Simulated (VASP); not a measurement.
# TaSb (P2_1/m) in VASP: single point with PBE

Aim: the single point of TaSb with PBE.

Everything below comes from runs of VASP 6.6.1. Logs are shortened: lines on timing, memory, paths and dates and some standing lists are left out, and cuts for length are marked.

### Step 1. The cell of the first run

Symmetry: P2_1/m, No. 11, monoclinic system. Conventional cell: a = 6.744 Å, b = 4.215 Å, c = 7.300 Å, α = 90.00°, β = 90.00°, γ = 90.00°. Ta (site symmetry m) has 3 Sb at 2.92 Å as nearest neighbours. Sb (site symmetry m) has 3 Ta at 2.92 Å as nearest neighbours.

The cell was built by a generator and needn't be a form met in nature.

### Step 2. Single point, PBE (ordered vacancies on the anion sites of cadmium iodide (P2_1/m, No. 11))

INCAR

```
PREC     = Accurate       # precision mode
ENCUT    = 520            # plane-wave cutoff, eV
EDIFF    = 1E-6           # SCF threshold, eV
ISMEAR   = 0              # smearing method
SIGMA    = 0.1            # smearing width, eV
LREAL    = F              # projectors in reciprocal space
LASPH    = T              # aspherical terms in the spheres
NELM     = 100            # most SCF steps
ALGO     = Fast           # electronic algorithm
ISIF     = 2              # what is computed and relaxed
LWAVE    = F              # write WAVECAR
LCHARG   = F              # write CHGCAR
GGA      = PE             # functional
NBANDS   = 24             # bands
```

KPOINTS

```
Automatic mesh
0
Gamma
  4 4 4
```

POSCAR

```
TaSb
1.0
    6.7436494800      0.0000000000      0.0000000000
    0.0000000000      4.2147809300      0.0000000000
    0.0000000000      0.0000000000      7.3002147100
Ta Sb
2 2
Direct
    0.0000000000      0.7500000000      0.7500000000
    0.0000000000      0.2500000000      0.2500000000
    0.7600000000      0.7500000000      0.4166666700
    0.2400000000      0.2500000000      0.5833333300
```

Potentials or basis: VASP PAW PBE potentials, release 64 (Ta_pv, Sb).

On the command line:

```sh
cat potpaw_PBE.64/Ta_pv/POTCAR potpaw_PBE.64/Sb/POTCAR > POTCAR
mpirun -np 1 vasp_std > vasp.out
```

OUTCAR:

```text
PREC = Accurate
   ENCUT = 520
   EDIFF = 1E-6
   ISMEAR = 0
   LREAL = F
   LASPH = T
   NELM = 100
   ISIF = 2
   GGA = PE

 ion  position               nearest neighbor table
   1  0.000  0.750  0.750-   3 2.92   4 2.92   4 2.92
   2  0.000  0.250  0.250-   4 2.92   3 2.92   3 2.92
   3  0.760  0.750  0.417-   1 2.92   2 2.92   2 2.92
   4  0.240  0.250  0.583-   2 2.92   1 2.92   1 2.92

  LATTYP: Found a simple orthorhombic cell.
 ALAT       =     4.2147809300
 B/A-ratio  =     1.5999999981
 C/A-ratio  =     1.7320508067

  Lattice vectors:

 A1 = (   0.0000000000,  -4.2147809300,   0.0000000000)
 A2 = (   6.7436494800,   0.0000000000,   0.0000000000)
 A3 = (   0.0000000000,   0.0000000000,   7.3002147100)

Analysis of symmetry for initial positions (statically):
=====================================================================
 Subroutine PRICEL returns:
 Original cell was already a primitive cell.

 Routine SETGRP: Setting up the symmetry group for a
 simple orthorhombic supercell.

 Subroutine GETGRP returns: Found  4 space group operations
 (whereof  2 operations were pure point group operations)
 out of a pool of  8 trial point group operations.

The static configuration has the point symmetry S_2 .
 The point group associated with its full space group is C_2h.

Analysis of symmetry for dynamics (positions and initial velocities):
=====================================================================
 Subroutine PRICEL returns:
 Original cell was already a primitive cell.

 Routine SETGRP: Setting up the symmetry group for a
 simple orthorhombic supercell.

 Subroutine GETGRP returns: Found  4 space group operations
 (whereof  2 operations were pure point group operations)
 out of a pool of  8 trial point group operations.

The dynamic configuration has the point symmetry S_2 .
 The point group associated with its full space group is C_2h.

 Subroutine INISYM returns: Found  4 space group operations
 (whereof  2 operations are pure point group operations),
 and found     1 'primitive' translations

----------------------------------------------------------------------------------------

                                     Primitive cell

  volume of cell :     207.4940

  direct lattice vectors                    reciprocal lattice vectors
     6.743649480  0.000000000  0.000000000     0.148287660  0.000000000  0.000000000
     0.000000000  4.214780930  0.000000000     0.000000000  0.237260255  0.000000000
     0.000000000  0.000000000  7.300214710     0.000000000  0.000000000  0.136982272

  length of vectors
     6.743649480  4.214780930  7.300214710     0.148287660  0.237260255  0.136982272

  position of ions in fractional coordinates (direct lattice)
     0.000000000  0.750000000  0.750000000
     0.000000000  0.250000000  0.250000000
     0.760000000  0.750000000  0.416666670
     0.240000000  0.250000000  0.583333330

  ion indices of the primitive-cell ions
   primitive index   ion index
                 1           1
                 2           2
                 3           3
                 4           4

----------------------------------------------------------------------------------------

 KPOINTS: Automatic mesh

Automatic generation of k-mesh.
 Grid dimensions read from file:
 generate k-points for:    4    4    4

 Generating k-lattice:

  Cartesian coordinates                     Fractional coordinates (reciprocal lattice)
     0.037071915  0.000000000  0.000000000     0.250000000  0.000000000  0.000000000
     0.000000000  0.059315064  0.000000000     0.000000000  0.250000000  0.000000000
     0.000000000  0.000000000  0.034245568     0.000000000  0.000000000  0.250000000

  Length of vectors
     0.037071915  0.059315064  0.034245568

  Shift w.r.t. Gamma in fractional coordinates (k-lattice)
     0.000000000  0.000000000  0.000000000

 Subroutine IBZKPT returns following result:
 ===========================================

 Found     30 irreducible k-points:

 Following reciprocal coordinates:
            Coordinates               Weight
  0.000000  0.000000  0.000000      1.000000
  0.250000  0.000000  0.000000      2.000000
  0.500000  0.000000  0.000000      1.000000
  0.000000  0.250000  0.000000      2.000000
  0.250000  0.250000  0.000000      4.000000
  0.500000  0.250000  0.000000      2.000000
[... 16 lines left out ...]
  0.250000  0.000000  0.500000      2.000000
  0.500000  0.000000  0.500000      1.000000
 [... further k-points ...]
   k-points           NKPTS =     30   k-points in BZ     NKDIM =     30   number of bands    NBANDS=     24
   number of dos      NEDOS =    301   number of ions     NIONS =      4
   total plane-waves  NPLWV =  86400
   dimension x,y,z NGX =    50 NGY =   32 NGZ =   54
   dimension x,y,z NGXF=   100 NGYF=   64 NGZF=  108
   ions per type =               2   2
   NGX,Y,Z   is equivalent  to a cutoff of  12.33, 12.62, 12.30 a.u.
   NGXF,Y,Z  is equivalent  to a cutoff of  24.65, 25.24, 24.59 a.u.
 SYSTEM =  unknown system
   PREC   = accura    normal or accurate (medium, high low for compatibility)
   ISTART =      0    job   : 0-new  1-cont  2-samecut
   ICHARG =      2    charge: 1-file 2-atom 10-const
   ISPIN  =      1    spin polarized calculation?
   LNONCOLLINEAR =      F non collinear calculations
   LSORBIT =      F    spin-orbit coupling
   LASPH  =      T    aspherical Exc in radial PAW
   ENCUT  =  520.0 eV  38.22 Ry    6.18 a.u.  12.54  7.84 13.57*2*pi/ulx,y,z
   NELM   =    100;   NELMIN=  2; NELMDL= -5     # of ELM steps
   EDIFF  = 0.1E-05   stopping-criterion for ELM
   LREAL  =      F    real-space projection
   EDIFFG = 0.1E-04   stopping-criterion for IOM
   NSW    =      0    number of steps for IOM
   IBRION =     -1    ionic relax: 0-MD 1-quasi-New 2-CG
   NFREE  =      0    steps in history (QN), initial steepest desc. (CG)
   ISIF   =      2    stress and relaxation
   ISYM   =      2    0-nonsym 1-usesym 2-fastsym
   POTIM  = 0.5000    time-step for ionic-motion
   TEBEG  =    0.0;   TEEND  =   0.0 temperature during run
   PSTRESS=    0.0 pullay stress
   NELECT =      32.0000    total number of electrons
   NUPDOWN=      -1.0000    fix difference up-down
   EMIN   =  10.00;   EMAX   =-10.00  energy-range for DOS
   EFERMI =   0.00;   METHOD = LEGACY
   ISMEAR =     0;   SIGMA  =   0.10  broadening in eV -4-tet -1-fermi 0-gaus
   EFERMI_NEDOS =   21; number of points for ismear=-14 and -15
   IALGO  =     68    algorithm
   IMIX   =      4    mixing-type and parameters
     AMIX     =   0.40;   BMIX     =  1.00
     AMIX_MAG =   1.60;   BMIX_MAG =  1.00
  volume/ion in A,a.u.               =      51.87       350.06
  Fermi-wavevector in a.u.,A,eV,Ry     =   0.877923  1.659033 10.486667  0.770748
  Thomas-Fermi vector in A             =   1.997938
   LORBIT       =      0    0 simple, 1 ext, 2 COOP (PROOUT), +10 PAW based schemes
   GGA     = PE    functional components
   LHFCALC =     F    Hartree Fock is set to
   AEXX    =    0.0000 exact exchange contribution
   IVDW    =     0    specifies the selected vdW correction
   LEPSILON=     F    determine dielectric tensor
   LRPA    =     F    only Hartree local field effects (RPA)
 non-spin polarized calculation
 RMM-DIIS sequential band-by-band and
 Gauss-broadening in eV      SIGMA  =   0.10
  energy-cutoff  :      520.00
  volume of cell :      207.49
 maximum number of plane-waves:      5618
   NGX = 25   NGY = 15   NGZ = 27

 number of electron      31.9999999 magnetization

 Free energy of the ion-electron system (eV)
  ---------------------------------------------------
  ext. energy  EPLUGINS =         0.00000000
  ---------------------------------------------------
  free energy    TOTEN  =       -23.96782210 eV

  energy without entropy =      -23.92817633  energy(sigma->0) =      -23.94799921

 E-fermi :   0.9605     XC(G=0):  -7.0747

 val. band max:        0.9374907092   @ k =   0.0000   0.0000   0.0000
 cond. band min:       0.9745122337   @ k =   0.5000   0.2500   0.5000
 fundamental gap:      0.0370215246
 Fermi energy:         0.9604664140

 k-point     1 :       0.0000    0.0000    0.0000
  band No.  band energies     occupation
      1     -34.6559      2.00000
      2     -34.6537      2.00000
      3     -34.5783      2.00000
      4     -34.5744      2.00000
      5     -34.5612      2.00000
      6     -34.5458      2.00000
[... 16 lines left out ...]
     23       3.1162      0.00000
     24       3.1762      0.00000

 k-point     2 :       0.2500    0.0000    0.0000
  band No.  band energies     occupation
      1     -34.6559      2.00000
      2     -34.6537      2.00000
      3     -34.5783      2.00000
      4     -34.5744      2.00000
      5     -34.5612      2.00000
      6     -34.5458      2.00000
[... 16 lines left out ...]
     23       3.1793      0.00000
     24       3.2906      0.00000

 k-point     3 :       0.5000    0.0000    0.0000
  band No.  band energies     occupation
      1     -34.6559      2.00000
      2     -34.6537      2.00000
      3     -34.5783      2.00000
      4     -34.5744      2.00000
      5     -34.5612      2.00000
      6     -34.5458      2.00000
[... 16 lines left out ...]
     23       2.6430      0.00000
     24       3.4482      0.00000

 k-point     4 :       0.0000    0.2500    0.0000
  band No.  band energies     occupation
      1     -34.6549      2.00000
      2     -34.6533      2.00000
      3     -34.5832      2.00000
      4     -34.5805      2.00000
      5     -34.5584      2.00000
      6     -34.5476      2.00000
[... 16 lines left out ...]
     23       2.8229      0.00000
     24       3.5350      0.00000

 k-point     5 :       0.2500    0.2500    0.0000
  band No.  band energies     occupation
      1     -34.6549      2.00000
      2     -34.6533      2.00000
      3     -34.5832      2.00000
      4     -34.5805      2.00000
      5     -34.5584      2.00000
      6     -34.5476      2.00000
[... 451 lines left out ...]
 k-point    22 :       0.0000    0.0000    0.5000
  band No.  band energies     occupation
      1     -34.6553      2.00000
      2     -34.6542      2.00000
      3     -34.5766      2.00000
      4     -34.5761      2.00000
      5     -34.5550      2.00000
      6     -34.5520      2.00000
[... 16 lines left out ...]
     23       3.6875      0.00000
     24       3.7042      0.00000

 k-point    23 :       0.2500    0.0000    0.5000
  band No.  band energies     occupation
      1     -34.6553      2.00000
      2     -34.6542      2.00000
      3     -34.5766      2.00000
      4     -34.5761      2.00000
      5     -34.5550      2.00000
      6     -34.5520      2.00000
[... 16 lines left out ...]
     23       3.7915      0.00000
     24       3.8019      0.00000

 k-point    24 :       0.5000    0.0000    0.5000
  band No.  band energies     occupation
      1     -34.6553      2.00000
      2     -34.6542      2.00000
      3     -34.5766      2.00000
      4     -34.5761      2.00000
      5     -34.5550      2.00000
      6     -34.5520      2.00000
[... 16 lines left out ...]
     23       3.7994      0.00000
     24       4.0467      0.00000

 [... further k-points ...]
[... 5 lines left out ...]
  --------------------------------------------------------------------------------------
  -------------------------------------------------------------------------------------
  Total       -5.2277124    -11.9275830    -14.1897054      0.0000000      0.0000000      0.2697338
  in kB      -40.3660862    -92.0995276   -109.5666370      0.0000000      0.0000000      2.0827651
  external PRESSURE =     -80.6774169 kB  Pullay stress =       0.0000000 kB

 VOLUME and BASIS-vectors are now :
 -----------------------------------------------------------------------------
  energy-cutoff  :      520.00
  volume of cell :      207.49
      direct lattice vectors                 reciprocal lattice vectors
     6.743649480  0.000000000  0.000000000     0.148287660  0.000000000  0.000000000
     0.000000000  4.214780930  0.000000000     0.000000000  0.237260255  0.000000000
     0.000000000  0.000000000  7.300214710     0.000000000  0.000000000  0.136982272

 POSITION                                       TOTAL-FORCE (eV/Angst)
 -----------------------------------------------------------------------------------
      0.00000      3.16109      5.47516         0.679481      0.000000     -0.913454
      0.00000      1.05370      1.82505        -0.679481      0.000000      0.913454
      5.12517      3.16109      3.04176         1.440543     -0.000000     -0.059651
      1.61848      1.05370      4.25846        -1.440543      0.000000      0.059651
 -----------------------------------------------------------------------------------
    total drift:                               -0.000000     -0.000000      0.000000

  FREE ENERGIE OF THE ION-ELECTRON SYSTEM (eV)
  ---------------------------------------------------
  free  energy   TOTEN  =       -23.9678220951 eV

  energy  without entropy=      -23.9281763300  energy(sigma->0) =      -23.94799921
```

Run time: 2.6 min. Hardware: 1 thread of Intel Xeon Platinum 8488C (Sapphire Rapids), shared host; peak memory 0.36 GiB.

What came out:

| Item | Value |
| --- | --- |
| Free energy | -23.9678 eV |
| Pressure | -8.1 GPa |
| Largest force | 1.442 eV/Å |
| Band gap on the k mesh | none (metal or under the smearing width) |

Forces in eV/Å, atoms in the order of the input:
```
Ta   0.679  0.000 -0.913
Ta  -0.679  0.000  0.913
Sb   1.441  0.000 -0.060
Sb  -1.441  0.000  0.060
```

Stress tensor (GPa, compression positive):
```
 -4.04   0.00   0.21
  0.00  -9.21   0.00
  0.21   0.00 -10.96
```

Caveat: the k mesh is coarse (spacing up to 0.37 Å⁻¹), so the values aren't converged; forces of over 1 eV/Å show positions far from the minimum, so gaps and moduli don't describe the material at rest. Spin-orbit coupling is left out, which matters for the levels of Sb, Ta.
